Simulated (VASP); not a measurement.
Calculation: PBE GGA, VASP's PBE PAW potentials (set 64) (plane waves; VASP 6.6.1).

VASP input:

KPOINTS:
```
K-points
0
gamma
  6 6 1
0 0 0
```

**INCAR**
```
SYSTEM = Ni3Al(111) slab
PREC = Normal
ENCUT = 400
EDIFF = 1E-6
NELM = 100
ALGO = Normal
LREAL = Auto
LASPH = .TRUE.
ISMEAR = 1
SIGMA = 0.1
GGA = PE
LMAXMIX = 4
ISPIN = 2
MAGMOM = 0.0 0.0 0.0 0.0 0.0 0.5 0.5 0.5 0.5 0.5 0.5 0.5 0.5 0.5 0.5 0.5 0.5 0.5 0.5 0.5
LORBIT = 11
LWAVE = .FALSE.
LCHARG = .FALSE.
NELMIN = 4
LDIPOL = .TRUE.
IDIPOL = 3
DIPOL = 0.5 0.5 0.5
LVHAR = .TRUE.
```

### POSCAR
```
Ni3Al(111) slab
5.044360
  1.0000000711   0.0000000000   0.0000000000
 -0.5000000355   0.8660254992   0.0000000000
  0.0000000000   0.0000000000   5.0122790585
Al Ni
5 15
Direct
  0.3333330000   0.6666670000   0.3366313921
  0.6666670000   0.3333330000   0.4191831832
  0.0000000000   0.0000000000   0.5000000000
  0.3333330000   0.6666670000   0.5808168168
  0.6666670000   0.3333330000   0.6633686079
  0.8335804439   0.1664195561   0.3395722998
  0.8335804439   0.6671618880   0.3395722998
  0.3328381120   0.1664195561   0.3395722998
  0.1672368020   0.8327631980   0.4189559016
  0.1672368020   0.3344726040   0.4189559016
  0.6655273960   0.8327631980   0.4189559016
  0.5000000000   0.5000000000   0.5000000000
  0.5000000000   0.0000000000   0.5000000000
  0.0000000000   0.5000000000   0.5000000000
  0.8327631980   0.1672368020   0.5810440984
  0.8327631980   0.6655273960   0.5810440984
  0.3344726040   0.1672368020   0.5810440984
  0.1664195561   0.8335804439   0.6604277002
  0.1664195561   0.3328381120   0.6604277002
  0.6671618880   0.8335804439   0.6604277002
```

POTCAR, in this order: Al Ni (PBE.64 set). Program: vasp_std. Read from the step before: WAVECAR.

Question: What will the output report for the number of irreducible k-points (NKPTS), largest plane-wave count, number of space-group operations, FFT grid (NGX, NGY, NGZ)?

Answer: 
```json
{
 "number of irreducible k-points (NKPTS)": "7",
 "largest_plane_wave_count": "10133",
 "number_of_space_group_operations": "12",
 "FFT grid (NGX, NGY, NGZ)": "28 × 28 × 126"
}
```

The cell is a thin slab with vacuum, built from Ni3Al (L1_2): (111) face.
